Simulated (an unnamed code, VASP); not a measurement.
**InTe in two plane-wave programs**

Aim: how closely do two programs agree when they are given the same cell, functional and k mesh? The cell is taken from a series of runs on this material, whose earlier steps may have relaxed, scaled, displaced or heated it; both programs get it as it stands.

Calculated with the unnamed code; plane waves, with VASP 6.6.1 beside it; PBE.

**1. The structure**

The cell holds 4 atoms: 2 In and 2 Te. Its edges and angles: a = 4.602 Å, b = 4.439 Å, c = 34.500 Å, α = 90.0°, β = 90.0°, γ = 121.2°. Vacuum lies along c.

**2. VASP: zone-centre phonons, PBE**

Second derivatives magnify differences that forces hide, and they need a tight electronic threshold.

Lines of VASP's logs that name or quote its potential files are left out.

The input, INCAR:

```
SYSTEM = InTe
PREC = Accurate
ENCUT = 500
EDIFF = 1E-08
NELM = 120
ISMEAR = 0
SIGMA = 0.01
LREAL = .FALSE.
ALGO = Normal
GGA = PE
NBANDS = 25
LORBIT = 11
LWAVE = .FALSE.
LCHARG = .FALSE.
ISIF = 2
IBRION = 8
LASPH = .TRUE.
GGA_COMPAT = .FALSE.
EFERMI = MIDGAP
NELMDL = -8
KPAR = 2
```

The input, POSCAR:

```
InTe
1.0
    4.6024013091      0.0000000000      0.0000000000
   -2.3012006545      3.7959966211      0.0000000000
    0.0000000000      0.0000000000     34.5000080000
In Te
2 2
Direct
    0.3306130431      0.6612260862      0.3598710063
    0.3306130431      0.6612260862      0.2778100052
    0.6693869569      0.3387739138      0.3982261682
    0.6693869569      0.3387739138      0.2394548433
```

The input, KPOINTS:

```
Automatic mesh
0
Gamma
9 9 1
0 0 0
```

The projector-augmented-wave data sets are In_d and Te (PBE family, release 64).

On the command line:

```bash
> mpirun -np 2 vasp_std
```

Numbers of over 12 decimals in the logs are rounded to 6 here.

The log of the run:

```text
[banner, memory and clock lines left out]
running    2 mpi-ranks, on    1 nodes
 distrk:  each k-point on    1 cores,    2 groups
 distr:  one band on    1 cores,    1 groups

 POSCAR found type information on POSCAR InTe
 POSCAR found :  2 types and       4 ions
 LDA part: xc-table for (Slater+PW92), standard interpolation
 POSCAR, INCAR and KPOINTS ok, starting setup
 FFT: planning ... GRIDC
 FFT: planning ... GRID_SOFT
 FFT: planning ... GRID
 WAVECAR not read
 entering main loop
       N       E                     dE             d eps       ncg     rms          rms(c)
DAV:   1     0.273151753812E+03    0.27315E+03   -0.13658E+04  1434   0.107E+03
DAV:   2     0.125219221919E+02   -0.26063E+03   -0.25753E+03  1504   0.271E+02
DAV:   3    -0.120047165417E+02   -0.24527E+02   -0.24433E+02  1641   0.107E+02
DAV:   4    -0.128998424538E+02   -0.89513E+00   -0.89462E+00  1645   0.247E+01
DAV:   5    -0.129221564835E+02   -0.22314E-01   -0.22313E-01  1908   0.363E+00
DAV:   6    -0.129230256696E+02   -0.86919E-03   -0.86918E-03  1912   0.593E-01
DAV:   7    -0.129230517418E+02   -0.26072E-04   -0.26072E-04  1972   0.939E-02
DAV:   8    -0.129230529628E+02   -0.12210E-05   -0.12206E-05  1872   0.179E-02    0.658E+00
DAV:   9    -0.127271080030E+02    0.19594E+00   -0.42763E-01  1642   0.756E+00    0.431E+00
DAV:  10    -0.127195624903E+02    0.75455E-02   -0.31232E-01  1710   0.375E+00    0.877E-01
DAV:  11    -0.127137075824E+02    0.58549E-02   -0.29651E-02  1589   0.180E+00    0.686E-01
DAV:  12    -0.127142595009E+02   -0.55192E-03   -0.42913E-03  1605   0.357E-01    0.219E-01
DAV:  13    -0.127146289524E+02   -0.36945E-03   -0.41171E-04  1604   0.122E-01    0.577E-02
DAV:  14    -0.127148024202E+02   -0.17347E-03   -0.15826E-04  1382   0.603E-02    0.237E-02
[...]
DAV:  23    -0.127150691734E+02   -0.14519E-05   -0.77454E-09  1163   0.304E-04    0.237E-04
DAV:  24    -0.127150700078E+02   -0.83447E-06   -0.27002E-08  1100   0.344E-04    0.222E-04
DAV:  25    -0.127150703390E+02   -0.33114E-06    0.17046E-09  1003   0.165E-04    0.735E-05
DAV:  26    -0.127150706096E+02   -0.27060E-06    0.22528E-09   934   0.122E-04    0.133E-04
DAV:  27    -0.127150707607E+02   -0.15116E-06    0.27921E-09  1034   0.951E-05    0.493E-05
DAV:  28    -0.127150708117E+02   -0.50907E-07    0.39111E-09  1040   0.641E-05    0.353E-05
DAV:  29    -0.127150708384E+02   -0.26715E-07    0.40901E-09   975   0.462E-05    0.791E-06
DAV:  30    -0.127150708461E+02   -0.77589E-08    0.42076E-09   943   0.331E-05
   1 F= -.12715071E+02 E0= -.12715071E+02  d E =0.000000E+00
 Linear response reoptimize wavefunctions to high precision
DAV:   1    -0.127150708478E+02   -0.16735E-08    0.42170E-09   948   0.178E-05
DAV:   2    -0.127150708477E+02    0.67303E-10    0.42284E-09   716   0.109E-05
DAV:   3    -0.127150708478E+02   -0.21828E-10    0.42181E-09   657   0.746E-06
 Linear response DOF=           6
 Linear response progress:
  Degree of freedom:   1/  6
       N       E                     dE             d eps       ncg     rms          rms(c)
RMM:   1    -0.232937737513E+00   -0.23294E+00   -0.14234E-01  2970   0.405E+00
RMM:   2    -0.235209122528E+00   -0.22714E-02   -0.14458E-02  3384   0.860E-01    0.943E-02
RMM:   3    -0.235211378581E+00   -0.22561E-05   -0.17330E-03  3704   0.277E-01    0.431E-02
RMM:   4    -0.235061226724E+00    0.15015E-03   -0.16352E-04  3833   0.966E-02    0.269E-02
RMM:   5    -0.235018030864E+00    0.43196E-04   -0.11903E-05  3738   0.360E-02    0.512E-03
RMM:   6    -0.235006507910E+00    0.11523E-04   -0.31989E-06  3949   0.141E-02    0.193E-03
RMM:   7    -0.235006475795E+00    0.32115E-07   -0.44854E-07  3925   0.520E-03    0.587E-04
RMM:   8    -0.235004456504E+00    0.20193E-05    0.25663E-06  4102   0.229E-03    0.391E-04
RMM:   9    -0.235003773446E+00    0.68306E-06    0.48384E-07  4263   0.983E-04    0.242E-04
RMM:  10    -0.235003910410E+00   -0.13696E-06    0.22115E-06  4137   0.503E-04    0.776E-05
RMM:  11    -0.235004476243E+00   -0.56583E-06   -0.27983E-08  4245   0.273E-04    0.442E-05
RMM:  12    -0.235004437684E+00    0.38558E-07    0.17475E-07  4195   0.157E-04    0.288E-05
RMM:  13    -0.235004420114E+00    0.17571E-07    0.16347E-07  4211   0.946E-05    0.178E-05
RMM:  14    -0.235004474089E+00   -0.53975E-07    0.21024E-08  3697   0.677E-05    0.961E-06
RMM:  15    -0.235004488963E+00   -0.14874E-07    0.89060E-08  4095   0.476E-05    0.502E-06
RMM:  16    -0.235004492257E+00   -0.32936E-08    0.10060E-08  3394   0.362E-05    0.573E-06
 first order change of Fermi-energy  -0.26092E-03
 force on displaced ion       1 direction 1 :  -3.567   0.027  -0.013
 Linear response progress:
  Degree of freedom:   2/  6
       N       E                     dE             d eps       ncg     rms          rms(c)
RMM:   1    -0.232400316080E+00   -0.23240E+00   -0.13781E-01  1806   0.408E+00
RMM:   2    -0.234792706713E+00   -0.23924E-02   -0.14662E-02  2056   0.868E-01    0.931E-02
RMM:   3    -0.234807142722E+00   -0.14436E-04   -0.17963E-03  2276   0.283E-01    0.417E-02
RMM:   4    -0.234663884374E+00    0.14326E-03   -0.15925E-04  2359   0.980E-02    0.271E-02
RMM:   5    -0.234626889060E+00    0.36995E-04   -0.31244E-05  2289   0.357E-02    0.559E-03
RMM:   6    -0.234609808846E+00    0.17080E-04   -0.82830E-06  2394   0.145E-02    0.167E-03
[...]
RMM:  15    -0.234606031938E+00    0.64267E-07   -0.62422E-08  2415   0.532E-05    0.766E-05
RMM:  16    -0.234606068900E+00   -0.36962E-07   -0.32540E-08  2169   0.412E-05    0.704E-06
RMM:  17    -0.234606067227E+00    0.16731E-08   -0.10577E-08  2512   0.289E-05    0.978E-06
 first order change of Fermi-energy   0.67877E-02
 force on displaced ion       1 direction 2 :  -0.000  -3.783  -0.204
 Linear response progress:
  Degree of freedom:   3/  6
       N       E                     dE             d eps       ncg     rms          rms(c)
RMM:   1    -0.246694476903E+00   -0.24669E+00   -0.13429E-01  1795   0.418E+00
RMM:   2    -0.249413038592E+00   -0.27186E-02   -0.21380E-02  1984   0.997E-01    0.119E-01
RMM:   3    -0.249243251653E+00    0.16979E-03   -0.26285E-03  2306   0.360E-01    0.536E-02
RMM:   4    -0.249005700285E+00    0.23755E-03   -0.28154E-04  2301   0.110E-01    0.352E-02
RMM:   5    -0.248864646594E+00    0.14105E-03   -0.48150E-05  2217   0.463E-02    0.110E-02
RMM:   6    -0.248836866879E+00    0.27780E-04   -0.16727E-05  2358   0.205E-02    0.482E-03
RMM:   7    -0.248846375119E+00   -0.95082E-05   -0.19021E-06  2286   0.821E-03    0.361E-03
RMM:   8    -0.248853072389E+00   -0.66973E-05    0.18457E-07  2455   0.348E-03    0.283E-03
RMM:   9    -0.248854865883E+00   -0.17935E-05    0.33537E-07  2214   0.164E-03    0.791E-04
RMM:  10    -0.248855396437E+00   -0.53055E-06    0.12178E-06  2223   0.922E-04    0.476E-04
RMM:  11    -0.248854405995E+00    0.99044E-06    0.81654E-07  2600   0.479E-04    0.442E-04
RMM:  12    -0.248854178238E+00    0.22776E-06   -0.14531E-07  2067   0.411E-04    0.218E-04
RMM:  13    -0.248854871513E+00   -0.69328E-06   -0.14446E-07  2381   0.177E-04    0.115E-04
RMM:  14    -0.248855299009E+00   -0.42750E-06    0.36689E-08  2290   0.233E-04    0.789E-05
RMM:  15    -0.248855392251E+00   -0.93242E-07    0.11286E-07  2183   0.146E-04    0.183E-04
RMM:  16    -0.248855294277E+00    0.97974E-07   -0.17072E-08  2427   0.778E-05    0.902E-05
RMM:  17    -0.248855119794E+00    0.17448E-06   -0.30496E-09  2440   0.661E-05    0.373E-05
RMM:  18    -0.248855166353E+00   -0.46559E-07    0.27308E-09  2278   0.383E-05    0.312E-05
RMM:  19    -0.248855226797E+00   -0.60444E-07    0.92849E-09  2442   0.342E-05    0.197E-05
RMM:  20    -0.248855227367E+00   -0.56998E-09    0.44627E-09  2424   0.247E-05    0.116E-05
 first order change of Fermi-energy   0.17028E+00
 force on displaced ion       1 direction 3 :  -0.000  -0.204  -8.901
 Linear response progress:
  Degree of freedom:   4/  6
       N       E                     dE             d eps       ncg     rms          rms(c)
RMM:   1    -0.480617983627E-01   -0.48062E-01    0.60849E-02  3935   0.999E-01
RMM:   2    -0.462532745861E-01    0.18085E-02    0.59620E-04  3395   0.395E-01    0.917E-02
RMM:   3    -0.468366735603E-01   -0.58340E-03   -0.11668E-03  3919   0.145E-01    0.437E-02
RMM:   4    -0.469414610736E-01   -0.10479E-03   -0.10622E-04  3814   0.560E-02    0.279E-02
RMM:   5    -0.470042272340E-01   -0.62766E-04   -0.14299E-05  3780   0.230E-02    0.618E-03
RMM:   6    -0.470022936086E-01    0.19336E-05   -0.16460E-06  3786   0.731E-03    0.333E-03
RMM:   7    -0.469981817961E-01    0.41118E-05   -0.39805E-07  3627   0.338E-03    0.585E-04
RMM:   8    -0.470003652246E-01   -0.21834E-05    0.48069E-07  3935   0.113E-03    0.628E-04
RMM:   9    -0.470005684086E-01   -0.20318E-06    0.17094E-06  4232   0.391E-04    0.631E-04
RMM:  10    -0.470004941109E-01    0.74298E-07    0.10162E-07  3394   0.242E-04    0.204E-04
RMM:  11    -0.470007982754E-01   -0.30416E-06   -0.20354E-08  3825   0.108E-04    0.127E-04
RMM:  12    -0.470007885075E-01    0.97679E-08   -0.41096E-08  3942   0.573E-05    0.346E-05
 first order change of Fermi-energy  -0.73028E-04
 force on displaced ion       3 direction 1 :  -3.700  -0.006  -0.002
 Linear response progress:
  Degree of freedom:   5/  6
       N       E                     dE             d eps       ncg     rms          rms(c)
RMM:   1    -0.474633299829E-01   -0.47463E-01    0.58982E-02  2386   0.994E-01
RMM:   2    -0.457646712169E-01    0.16987E-02    0.65740E-04  2071   0.395E-01    0.910E-02
RMM:   3    -0.463438121360E-01   -0.57914E-03   -0.11656E-03  2356   0.144E-01    0.420E-02
RMM:   4    -0.464441832311E-01   -0.10037E-03   -0.99880E-05  2362   0.545E-02    0.265E-02
RMM:   5    -0.465047707544E-01   -0.60588E-04   -0.13232E-05  2290   0.220E-02    0.652E-03
RMM:   6    -0.465064347015E-01   -0.16639E-05   -0.18792E-06  2321   0.727E-03    0.324E-03
RMM:   7    -0.465026222949E-01    0.38124E-05   -0.31844E-07  2218   0.317E-03    0.493E-04
RMM:   8    -0.465047351207E-01   -0.21128E-05   -0.32474E-08  2433   0.106E-03    0.587E-04
RMM:   9    -0.465049422281E-01   -0.20711E-06    0.22964E-07  2553   0.386E-04    0.565E-04
RMM:  10    -0.465049434555E-01   -0.12273E-08    0.36084E-08  2003   0.242E-04    0.115E-04
 first order change of Fermi-energy  -0.71937E-02
 force on displaced ion       3 direction 2 :  -0.000  -3.908  -0.209
 Linear response progress:
  Degree of freedom:   6/  6
       N       E                     dE             d eps       ncg     rms          rms(c)
RMM:   1    -0.698966764623E-01   -0.69897E-01    0.64968E-02  2387   0.968E-01
RMM:   2    -0.688909769278E-01    0.10057E-02   -0.29896E-04  1973   0.364E-01    0.883E-02
RMM:   3    -0.689529049263E-01   -0.61928E-04   -0.43902E-04  2332   0.159E-01    0.455E-02
RMM:   4    -0.689663439449E-01   -0.13439E-04   -0.67901E-05  2366   0.481E-02    0.354E-02
RMM:   5    -0.689211728771E-01    0.45171E-04   -0.42027E-05  2310   0.280E-02    0.857E-03
RMM:   6    -0.689107150469E-01    0.10458E-04   -0.65166E-06  2325   0.996E-03    0.703E-03
RMM:   7    -0.689078976825E-01    0.28174E-05   -0.88402E-07  2298   0.450E-03    0.376E-03
RMM:   8    -0.689065359256E-01    0.13618E-05   -0.18700E-06  2237   0.253E-03    0.231E-03
RMM:   9    -0.689080190570E-01   -0.14831E-05   -0.29285E-07  2243   0.127E-03    0.647E-04
RMM:  10    -0.689073773455E-01    0.64171E-06    0.10917E-08  2283   0.597E-04    0.311E-04
RMM:  11    -0.689081758181E-01   -0.79847E-06    0.25770E-07  2332   0.311E-04    0.261E-04
RMM:  12    -0.689096071359E-01   -0.14313E-05   -0.34274E-07  2075   0.419E-04    0.276E-04
RMM:  13    -0.689095975051E-01    0.96308E-08   -0.72615E-08  2358   0.138E-04    0.140E-04
 first order change of Fermi-energy  -0.16167E+00
 force on displaced ion       3 direction 3 :  -0.000  -0.218  -4.549
 Linear response finished
```

[end of part 1 of 2]

[Lines on the potential files, build, host, timing and source positions are cut from VASP's logs without a mark.]

[Logs are printed without paths, hosts, clocks, repeated set-up lines and the standing remarks that a program may print on its own settings, such as how far it seeks lower states.]

[Hosts, paths, dates, database ids (printed as entryN), source tags and the programs' standing remarks are cut or masked in the printed files.]

[VASP runs that did not converge can be left out without a line of their own.]
